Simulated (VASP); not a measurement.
Level of theory: HSE06 screened hybrid (exact exchange on a k-mesh reduced by 3x3x2), VASP's PBE PAW potentials (set 64) (plane waves; VASP 6.6.1).

A VASP calculation is set up with these files.

### POSCAR
```
GaN
1
    1.6227726309    -2.8107246057     0.0000000000
    1.6227726309     2.8107246057     0.0000000000
    0.0000000000     0.0000000000     5.2781419903
Ga N
2 2
Direct
  0.6666670000   0.3333330000   0.5000000000
  0.3333330000   0.6666670000   0.0000000000
  0.6666670000   0.3333330000   0.8770000000
  0.3333330000   0.6666670000   0.3770000000
```

### KPOINTS
```
Automatic mesh
0
Gamma
12 12 8
0 0 0
```

### INCAR
```
SYSTEM = GaN
PREC = Normal
ENCUT = 400
EDIFF = 1E-5
NELM = 50
ALGO = Normal
LREAL = .FALSE.
LASPH = .TRUE.
ISMEAR = 0
SIGMA = 0.05
GGA = PE
LMAXMIX = 4
LWAVE = .FALSE.
LCHARG = .FALSE.
NELMIN = 4
HFSCREEN = 0.2
AEXX = 0.25
LHFCALC = .TRUE.
PRECFOCK = Fast
ISYM = 3
ISIF = 0
NKREDX = 3
NKREDY = 3
NKREDZ = 2
```

POTCAR, in this order: Ga N (PBE.64 set). Program: vasp_std. Read from the step before: WAVECAR.

The run wrote:

**OSZICAR**
```
       N       E                     dE             d eps       ncg     rms          rms(c)
DAV:   1    -0.295608423433E+02   -0.29561E+02   -0.11165E+00  2816   0.104E+01    0.227E+00
DAV:   2    -0.295694528982E+02   -0.86106E-02   -0.30871E-02  2880   0.119E+00    0.155E+00
DAV:   3    -0.295665789073E+02    0.28740E-02   -0.10121E-03  2836   0.290E-01    0.893E-01
DAV:   4    -0.295655319234E+02    0.10470E-02   -0.55382E-04  2876   0.172E-01    0.500E-01
DAV:   5    -0.295651954427E+02    0.33648E-03   -0.13844E-04  2912   0.910E-02    0.278E-01
DAV:   6    -0.295650750460E+02    0.12040E-03   -0.42051E-05  2872   0.587E-02    0.155E-01
DAV:   7    -0.295650349227E+02    0.40123E-04   -0.15529E-05  1728   0.381E-02    0.860E-02
DAV:   8    -0.295650219993E+02    0.12923E-04   -0.62731E-06  1296   0.249E-02    0.475E-02
DAV:   9    -0.295650179807E+02    0.40185E-05   -0.17013E-06  1272   0.122E-02
   1 F= -.29565018E+02 E0= -.29565018E+02  d E =-.346182E-11
```

**OUTCAR**
```
------------------------ aborting loop because EDIFF is reached ----------------------------------------
  volume of cell :       48.15
      direct lattice vectors                 reciprocal lattice vectors
     1.622772631 -2.810724606  0.000000000     0.308114637 -0.177890071  0.000000000
     1.622772631  2.810724606  0.000000000     0.308114637  0.177890071  0.000000000
     0.000000000  0.000000000  5.278141990     0.000000000  0.000000000  0.189460610
  FREE ENERGIE OF THE ION-ELECTRON SYSTEM (eV)
  ---------------------------------------------------
  free  energy   TOTEN  =       -29.5650179807 eV

  energy  without entropy=      -29.5650179807  energy(sigma->0) =      -29.56501798

  exchange ACFDT corr.  =         0.00000000  see jH, gK, PRB 81, 115126
```
(Selected blocks of OUTCAR.)

Exact exchange is summed on a reduced mesh (NKRED).

The compound is GaN in the wurtzite structure. It was relaxed first, which changed the volume by +5 %. The cell's shape comes from a PBE relaxation.
